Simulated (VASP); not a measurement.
Here is the system:

```xyz
16
Lattice="6.6172 0.0000 0.0000 3.3086 4.6791 0.0000 0.0000 0.0000 21.0552" Properties=species:S:1:pos:R:3 pbc="T T T"
Nb     6.6172     2.3395     7.0614
Nb     3.3086     2.3395     7.0614
Nb     4.9629     0.0000     7.0614
Nb     1.6543     0.0000     7.0614
Nb     0.0000     0.0000     9.3141
Nb     3.3086     0.0000     9.3141
Nb     1.6543     2.3395     9.3141
Nb     4.9629     2.3395     9.3141
Nb     6.6172     2.3395    11.7410
Nb     3.3086     2.3395    11.7410
Nb     4.9629     0.0000    11.7410
Nb     1.6543     0.0000    11.7410
Nb     0.0000     0.0000    13.9938
Nb     3.3086     0.0000    13.9938
Nb     1.6543     2.3395    13.9938
Nb     4.9629     2.3395    13.9938
```

The numbers are results of PBE GGA, VASP's PBE PAW potentials (set 64) (plane waves; VASP), not measurements. Numerical set-up: PREC = Normal, EDIFF = 1E-5, 400 eV cut-off, 5×6×1 Γ-centred mesh, first-order Methfessel-Paxton smearing of 0.10 eV, potentials Nb_sv.

Task: The ions are relaxed. Predict the relaxed structure.

Result: 
```xyz
16
Lattice="6.6172 0.0000 0.0000 3.3086 4.6791 0.0000 0.0000 0.0000 21.0552" Properties=species:S:1:pos:R:3 pbc="T T T"
Nb     6.6172     2.3395     7.1233
Nb     3.3086     2.3395     7.1233
Nb     4.9629     0.0000     7.1233
Nb     1.6543     0.0000     7.1233
Nb     0.0000     0.0000     9.3481
Nb     3.3086     0.0000     9.3481
Nb     8.2715     2.3395     9.3481
Nb     4.9629     2.3395     9.3481
Nb     6.6172     2.3395    11.7070
Nb     3.3086     2.3395    11.7070
Nb     4.9629     0.0000    11.7070
Nb     4.9629     4.6791    11.7070
Nb     0.0000     0.0000    13.9318
Nb     6.6172     4.6791    13.9318
Nb     1.6543     2.3395    13.9318
Nb     4.9629     2.3395    13.9318
```

Task: How much energy does the relaxation gain?

Result: The energy (σ→0) changes by -3.6 meV/atom, in 6 ionic steps.

```tsv
step	E(σ→0) (eV)	max force (eV/Å)	pressure (GPa)	volume (Å³)
1	-155.3956	0.148	-2.94	651.92
2	-155.4084	0.140	-2.83	651.92
3	-155.4360	0.130	-2.49	651.92
4	-155.4280	0.305	-1.73	651.92
5	-155.4446	0.128	-2.21	651.92
6	-155.4536	0.008	-1.87	651.92
```

The cell is a thin slab with vacuum, built from Nb (bcc): (110) face.
